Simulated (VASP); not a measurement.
Here is the system:

```
CdS
1.0
    7.28354     0.00000     0.00000
    0.00000     6.82974     0.00000
    0.00000     0.00000    29.95412
Cd S
14 14
Direct
  0.12395   0.01802   0.30139
  0.87605   0.51802   0.30139
  0.67941   0.99106   0.35568
  0.32059   0.49106   0.35568
  0.16763   0.99938   0.42927
  0.83237   0.49938   0.42927
  0.66620   0.00026   0.50000
  0.33380   0.50026   0.50000
  0.16763   0.99938   0.57073
  0.83237   0.49938   0.57073
  0.67941   0.99106   0.64432
  0.32059   0.49106   0.64432
  0.12395   0.01802   0.69861
  0.87605   0.51802   0.69861
  0.17168   0.37469   0.28321
  0.82832   0.87469   0.28321
  0.66102   0.37091   0.35802
  0.33898   0.87091   0.35802
  0.16632   0.37673   0.42985
  0.83368   0.87673   0.42985
  0.66616   0.37717   0.50000
  0.33384   0.87717   0.50000
  0.16632   0.37673   0.57015
  0.83368   0.87673   0.57015
  0.66102   0.37091   0.64198
  0.33898   0.87091   0.64198
  0.17168   0.37469   0.71679
  0.82832   0.87469   0.71679
```

Calculation: PBE GGA, VASP's PBE PAW potentials (set 64) (plane waves; VASP). Run with PREC = Normal, LREAL = Auto, EDIFF = 1E-5, 400 eV cut-off, 3×3×1 Γ-centred mesh, Gaussian smearing of 0.050 eV, potentials Cd S.

Question: The ions are relaxed. What does this cell relax into?

Answer: 
```
CdS
1.0
    7.28354     0.00000     0.00000
    0.00000     6.82974     0.00000
    0.00000     0.00000    29.95412
Cd S
14 14
Cartesian
  0.83309   0.22168   9.11455
  6.45046   3.63655   9.11455
  4.84422   6.75794  10.67302
  2.43933   3.34307  10.67302
  1.21046   6.79560  12.90347
  6.07308   3.38073  12.90347
  4.87551   6.79315  14.97706
  2.40804   3.37828  14.97706
  1.21046   6.79560  17.05065
  6.07308   3.38073  17.05065
  4.84422   6.75794  19.28110
  2.43933   3.34307  19.28110
  0.83309   0.22168  20.83956
  6.45046   3.63655  20.83956
  1.32603   2.57239   8.52046
  5.95751   5.98726   8.52046
  4.88239   2.52643  10.77639
  2.40115   5.94130  10.77639
  1.23209   2.54824  12.84905
  6.05146   5.96311  12.84905
  4.84182   2.53470  14.97706
  2.44173   5.94957  14.97706
  1.23209   2.54824  17.10507
  6.05146   5.96311  17.10507
  4.88239   2.52643  19.17773
  2.40115   5.94130  19.17773
  1.32603   2.57239  21.43365
  5.95751   5.98726  21.43365
```

Question: How much energy does the relaxation gain?

Answer: The energy (σ→0) changes by -5.5 meV/atom, in 19 ionic steps.

The cell is a thin slab with vacuum, built from CdS (wurtzite): (110) face.
